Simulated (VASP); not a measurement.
VASP runs on Nb₃Sn (space group Pm-3n) share one base input (PBE GGA, plane waves, VASP's PBE PAW potentials (set 64)) and change the settings named in each case.

### POSCAR
```
Nb3Sn
1.0
  5.3043270000   0.0000000000   0.0000000000
  0.0000000000   5.3043270000   0.0000000000
  0.0000000000   0.0000000000   5.3043270000
Nb Sn
6 2
Cartesian
  1.3260817500   0.0000000000   2.6521635000
  3.9782452500   0.0000000000   2.6521635000
  2.6521635000   3.9782452500   0.0000000000
  2.6521635000   1.3260817500   0.0000000000
  0.0000000000   2.6521635000   3.9782452500
  0.0000000000   2.6521635000   1.3260817500
  0.0000000000   0.0000000000   0.0000000000
  2.6521635000   2.6521635000   2.6521635000
```

**INCAR**
```
! general
SYSTEM   =  Nb3Sn
PREC     =  Accurate
ENCUT    =  300
LREAL    =  .False.
LASPH    =  .True.

! electronic loop
EDIFF    =  1E-6
NELM     =  100   ! most electronic steps
ALGO     =  Normal
LMAXMIX  =  4   ! l cut-off of mixed one-centre charges

! smearing
ISMEAR   =  -1   ! Fermi-Dirac
SIGMA    =  0.1

! functional
GGA      =  PE   ! PBE

! ions
ISIF     =  2

! output
LWAVE    =  .False.
LCHARG   =  .False.
```

File KPOINTS:
```
Automatic mesh
0
Gamma
5 5 5
0 0 0
```

POTCAR, in this order: Nb_sv Sn_d (PBE.64 set). Program: vasp_std.

| change | E(σ→0) (eV/atom) | pressure (GPa) | −TS (eV) |
|---|---|---|---|
| base run | -8.7887 | 0.66 | -0.3404 |
| GGA = PS | -9.4795 | ___ | -0.3407 |
| GGA_COMPAT = .FALSE., LNONCOLLINEAR = .TRUE., LSORBIT = .TRUE., MAGMOM = 0.0 0.0 0.0 0.0 0.0 0.0 0.0 0.0 0.0 0.0 0.0 0.0 0.0 0.0 0.0 0.0 0.0 0.0 0.0 0.0 0.0 0.0 0.0 0.0, program vasp_ncl | -8.8673 | 0.65 | -0.3398 |
| KPOINTS 3×3×3 Γ-centred mesh | -8.8104 | 0.45 | -0.3411 |

### Question
Fill in the missing entry.

### Answer

- GGA = PS, pressure (GPa): -5.04

The change of functional moves −TS by less than the change of k-mesh does, so that small shift carries no meaning.

Energies of different potentials or functionals have different zeros.  Unless said otherwise, spin-orbit coupling is left out, though it shifts the bands of the heavy elements here. At 300 eV the pressure can carry a Pulay error.

Left out are runs that ran out of time, are held back, or changed the cell or the kind of run, fixed moments of cells without a moment, rows past the twelfth, gaps on odd meshes, pressures of charged cells and columns that move by less than the noise.

The structure comes from a computed database's Nb3Sn entry; how it stands against other phases isn't given here. The cell was not relaxed at this level, its lattice was scaled by up to 2.5 %.
